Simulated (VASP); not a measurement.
# YbAl3 (Pm-3m) in VASP: notebook

YbAl3 is run at these levels: PBEsol; tasks: single point.

All numbers are computed with VASP 6.6.1; they aren't measurements. Logs are shortened: lines on timing, memory, paths and dates and some standing lists are left out, and cuts for length are marked.

## 1. The cell of the first run

Symmetry: Pm-3m, No. 221, cubic system. The conventional cell has a = 4.178 Å, b = 4.178 Å, c = 4.178 Å, α = 90.00°, β = 90.00°, γ = 90.00°. Yb (site symmetry m-3m) has 12 Al at 2.95 Å within 3.9 Å. Within 3.9 Å of Al (site symmetry 4/mmm) lie 4 Yb at 2.95 Å and 8 Al at 2.95 Å.

## 2. Single point, PBEsol (18.24 Å³/atom)

Contents of INCAR:

```
PREC = Accurate
ENCUT = 600
EDIFF = 1E-6
ISMEAR = 0
SIGMA = 0.05
LREAL = F
LASPH = T
NELM = 200
ALGO = Normal
ISIF = 2
LWAVE = F
LCHARG = F
GGA = PS
NBANDS = 24
GGA_COMPAT = F
LMAXMIX = 6
```

Contents of KPOINTS:

```
Automatic mesh
0
Gamma
  8 8 8
```

Contents of POSCAR:

```
YbAl3
1.0
    4.1782838396      0.0000000000      0.0000000000
    0.0000000000      4.1782838396      0.0000000000
    0.0000000000      0.0000000000      4.1782838396
Yb Al
1 3
Direct
    0.0000000000      0.0000000000      0.0000000000
    0.0000000000      0.5000000000      0.5000000000
    0.5000000000      0.5000000000      0.0000000000
    0.5000000000      0.0000000000      0.5000000000
```

Potentials or basis: VASP PAW PBE potentials, release 64 (Yb, Al).

On the command line:

```bash
cat potpaw_PBE.64/Yb/POTCAR potpaw_PBE.64/Al/POTCAR > POTCAR
mpirun -np 1 vasp_std > vasp.out
```

OUTCAR:

```text
PREC = Accurate
   ENCUT = 600
   EDIFF = 1E-6
   ISMEAR = 0
   LREAL = F
   LASPH = T
   NELM = 200
   ISIF = 2
   GGA = PS

 ion  position               nearest neighbor table
   1  0.000  0.000  0.000-   2 2.95   3 2.95   4 2.95   2 2.95   4 2.95   2 2.95   3 2.95   2 2.95
                             3 2.95   4 2.95   4 2.95   3 2.95
   2  0.000  0.500  0.500-   1 2.95   3 2.95   4 2.95   1 2.95   3 2.95   1 2.95   4 2.95   1 2.95
                             3 2.95   4 2.95   3 2.95   4 2.95
   3  0.500  0.500  0.000-   1 2.95   2 2.95   4 2.95   2 2.95   4 2.95   1 2.95   4 2.95   4 2.95
                             1 2.95   2 2.95   2 2.95   1 2.95
   4  0.500  0.000  0.500-   1 2.95   2 2.95   3 2.95   1 2.95   3 2.95   2 2.95   3 2.95   3 2.95
                             1 2.95   2 2.95   1 2.95   2 2.95

  LATTYP: Found a simple cubic cell.
 ALAT       =     4.1782838396

  Lattice vectors:

 A1 = (   4.1782838396,   0.0000000000,   0.0000000000)
 A2 = (   0.0000000000,   4.1782838396,   0.0000000000)
 A3 = (   0.0000000000,   0.0000000000,   4.1782838396)

Analysis of symmetry for initial positions (statically):
=====================================================================
 Subroutine PRICEL returns:
 Original cell was already a primitive cell.

 Routine SETGRP: Setting up the symmetry group for a
 simple cubic supercell.

 Subroutine GETGRP returns: Found 48 space group operations
 (whereof 48 operations were pure point group operations)
 out of a pool of 48 trial point group operations.

The static configuration has the point symmetry O_h .

Analysis of symmetry for dynamics (positions and initial velocities):
=====================================================================
 Subroutine PRICEL returns:
 Original cell was already a primitive cell.

 Routine SETGRP: Setting up the symmetry group for a
 simple cubic supercell.

 Subroutine GETGRP returns: Found 48 space group operations
 (whereof 48 operations were pure point group operations)
 out of a pool of 48 trial point group operations.

The dynamic configuration has the point symmetry O_h .

 Subroutine INISYM returns: Found 48 space group operations
 (whereof 48 operations are pure point group operations),
 and found     1 'primitive' translations

----------------------------------------------------------------------------------------

                                     Primitive cell

  volume of cell :      72.9447

  direct lattice vectors                    reciprocal lattice vectors
     4.178283840  0.000000000  0.000000000     0.239332711  0.000000000  0.000000000
[... 93 lines left out ...]
   NSW    =      0    number of steps for IOM
   IBRION =     -1    ionic relax: 0-MD 1-quasi-New 2-CG
   NFREE  =      0    steps in history (QN), initial steepest desc. (CG)
   ISIF   =      2    stress and relaxation
   ISYM   =      2    0-nonsym 1-usesym 2-fastsym
   POTIM  = 0.5000    time-step for ionic-motion
   TEBEG  =    0.0;   TEEND  =   0.0 temperature during run
   PSTRESS=    0.0 pullay stress
   NELECT =      33.0000    total number of electrons
   NUPDOWN=      -1.0000    fix difference up-down
   EMIN   =  10.00;   EMAX   =-10.00  energy-range for DOS
   EFERMI =   0.00;   METHOD = LEGACY
   ISMEAR =     0;   SIGMA  =   0.05  broadening in eV -4-tet -1-fermi 0-gaus
   EFERMI_NEDOS =   21; number of points for ismear=-14 and -15
   IALGO  =     38    algorithm
   IMIX   =      4    mixing-type and parameters
     AMIX     =   0.40;   BMIX     =  1.00
     AMIX_MAG =   1.60;   BMIX_MAG =  1.00
  volume/ion in A,a.u.               =      18.24       123.06
  Fermi-wavevector in a.u.,A,eV,Ry     =   1.256748  2.374909 21.489253  1.579416
  Thomas-Fermi vector in A             =   2.390441
   LORBIT       =      0    0 simple, 1 ext, 2 COOP (PROOUT), +10 PAW based schemes
   GGA     = PS    functional components
   LHFCALC =     F    Hartree Fock is set to
   AEXX    =    0.0000 exact exchange contribution
   IVDW    =     0    specifies the selected vdW correction
   LEPSILON=     F    determine dielectric tensor
   LRPA    =     F    only Hartree local field effects (RPA)
 non-spin polarized calculation
 Gauss-broadening in eV      SIGMA  =   0.05
  energy-cutoff  :      600.00
  volume of cell :       72.94
 maximum number of plane-waves:      2469
 NGX is ok and might be reduce to    36
   NGX = 17   NGY = 17   NGZ = 17

 number of electron      32.9999989 magnetization

 Free energy of the ion-electron system (eV)
  ---------------------------------------------------
  ext. energy  EPLUGINS =         0.00000000
  ---------------------------------------------------
  free energy    TOTEN  =       -17.71603136 eV

  energy without entropy =      -17.71392325  energy(sigma->0) =      -17.71497730

 E-fermi :   5.8237     XC(G=0): -10.7248

 val. band max:        5.7893578889   @ k =   0.5000   0.2500   0.1250
 cond. band min:       5.8553504656   @ k =   0.3750   0.3750   0.2500
 fundamental gap:      0.0659925767
 Fermi energy:         5.8236723704

 k-point     1 :       0.0000    0.0000    0.0000
  band No.  band energies     occupation
      1     -45.1901      2.00000
      2     -17.4939      2.00000
      3     -17.4939      2.00000
      4     -17.4939      2.00000
      5      -3.5807      2.00000
      6       3.4868      2.00000
[... 637 lines left out ...]
     23      11.5362      0.00000
     24      11.7612      0.00000

 [... further k-points ...]

------------------------ aborting loop because EDIFF is reached ----------------------------------------

  FORCE on cell =-STRESS in cart. coord.  units (eV):
  Direction    XX          YY          ZZ          XY          YZ          ZX
  --------------------------------------------------------------------------------------
  -------------------------------------------------------------------------------------
  Total       -0.0826024     -0.0826024     -0.0826024     -0.0000000     -0.0000000      0.0000000
  in kB       -1.8143008     -1.8143008     -1.8143008     -0.0000000     -0.0000000      0.0000000
  external PRESSURE =      -1.8143008 kB  Pullay stress =       0.0000000 kB

 VOLUME and BASIS-vectors are now :
 -----------------------------------------------------------------------------
  energy-cutoff  :      600.00
  volume of cell :       72.94
      direct lattice vectors                 reciprocal lattice vectors
     4.178283840  0.000000000  0.000000000     0.239332711  0.000000000  0.000000000
     0.000000000  4.178283840  0.000000000     0.000000000  0.239332711  0.000000000
     0.000000000  0.000000000  4.178283840     0.000000000  0.000000000  0.239332711

 POSITION                                       TOTAL-FORCE (eV/Angst)
 -----------------------------------------------------------------------------------
      0.00000      0.00000      0.00000         0.000000      0.000000      0.000000
      0.00000      2.08914      2.08914         0.000000      0.000000      0.000000
      2.08914      2.08914      0.00000         0.000000      0.000000      0.000000
      2.08914      0.00000      2.08914         0.000000      0.000000      0.000000
 -----------------------------------------------------------------------------------
    total drift:                                0.000000     -0.000000     -0.000000

  FREE ENERGIE OF THE ION-ELECTRON SYSTEM (eV)
  ---------------------------------------------------
  free  energy   TOTEN  =       -17.7160313602 eV

  energy  without entropy=      -17.7139232462  energy(sigma->0) =      -17.71497730
```

OSZICAR:

```text
N       E                     dE             d eps       ncg     rms          rms(c)
DAV:   1     0.168320515628E+03    0.16832E+03   -0.12284E+04  2472   0.846E+03
DAV:   2     0.623153776642E+01   -0.16209E+03   -0.15147E+03  2472   0.758E+02
DAV:   3    -0.151662363352E+02   -0.21398E+02   -0.20769E+02  2576   0.123E+02
DAV:   4    -0.179690793841E+02   -0.28028E+01   -0.27471E+01  3216   0.343E+01
[... 24 lines left out ...]
DAV:  29    -0.177161094122E+02    0.14627E-03   -0.55041E-05  2520   0.425E-01    0.148E-01
DAV:  30    -0.177160480606E+02    0.61352E-04   -0.38970E-05  2896   0.332E-01    0.974E-02
DAV:  31    -0.177160344209E+02    0.13640E-04   -0.17470E-05  2304   0.178E-01    0.254E-02
DAV:  32    -0.177160317727E+02    0.26483E-05   -0.22261E-06  1552   0.727E-02    0.161E-02
DAV:  33    -0.177160313602E+02    0.41243E-06   -0.33572E-06  1848   0.980E-02
   1 F= -.17716031E+02 E0= -.17714977E+02  d E =-.210811E-02
```

Run time: 3.9 min. Hardware: 1 thread of Intel Xeon 8481C, shared host; peak memory 0.26 GiB.

What came out:

```yaml
Free_energy: -17.7160 eV
Pressure: -0.2 GPa
Band_gap_on_the_k_mesh: zero (an odd number of electrons rules out a gap without spin polarisation)
```

Caveat: the PAW data sets were made with another functional, which shifts forces and pressure a little; spin-orbit coupling is left out, which moves the levels of the heavy elements.

## 3. Single point, PBEsol (19.14 Å³/atom)

This run uses another cell than the first one, of 19.14 Å³/atom.

INCAR is that of step 2.

KPOINTS is that of step 2.

Contents of POSCAR:

```
YbAl3
1.0
    4.2460428368      0.0000000000      0.0000000000
    0.0000000000      4.2460428368      0.0000000000
    0.0000000000      0.0000000000      4.2460428368
Yb Al
1 3
Direct
    0.0000000000      0.0000000000      0.0000000000
    0.0000000000      0.5000000000      0.5000000000
    0.5000000000      0.5000000000      0.0000000000
    0.5000000000      0.0000000000      0.5000000000
```

Potentials or basis: VASP PAW PBE potentials, release 64 (Yb, Al).

On the command line:

```bash
cat potpaw_PBE.64/Yb/POTCAR potpaw_PBE.64/Al/POTCAR > POTCAR
mpirun -np 1 vasp_std > vasp.out
```

Wall time 3.2 min (1 thread of Intel Xeon 8481C, shared host); peak memory 0.27 GiB.

The run converged. Its results:

* Free energy: -17.6795 eV
* Pressure: -4.1 GPa
* Band gap on the k mesh: zero (an odd number of electrons rules out a gap without spin polarisation)

Levels at points of the mesh, in eV from the Fermi level:
```
           k point  band 12  band 13  band 14  band 15  band 16  band 17  band 18  band 19  band 20  band 21
(0.00, 0.00, 0.00)    -0.46    -0.46    -0.39    -0.17    -0.17    -0.17     1.66     2.79     2.79     2.79
(0.50, 0.00, 0.00)    -0.48    -0.45    -0.41    -0.37    -0.37     0.90     1.75     1.75     2.05     3.45
(0.50, 0.50, 0.00)    -0.39    -0.38    -0.38    -0.35     0.10     0.10     1.60     1.97     3.60     3.63
(0.50, 0.50, 0.50)    -0.40    -0.40    -0.40    -0.36    -0.36    -0.36    -0.33     1.21     5.27     5.27
```

Caveat: the cell stands under tension; the PAW data sets were made with another functional, which shifts forces and pressure a little; spin-orbit coupling is left out, which moves the levels of the heavy elements. Spin polarisation is off, so any magnetic state and its effect on volume and gap are missing.

The gap in the log of VASP goes by the Fermi energy; the results here count the filled bands.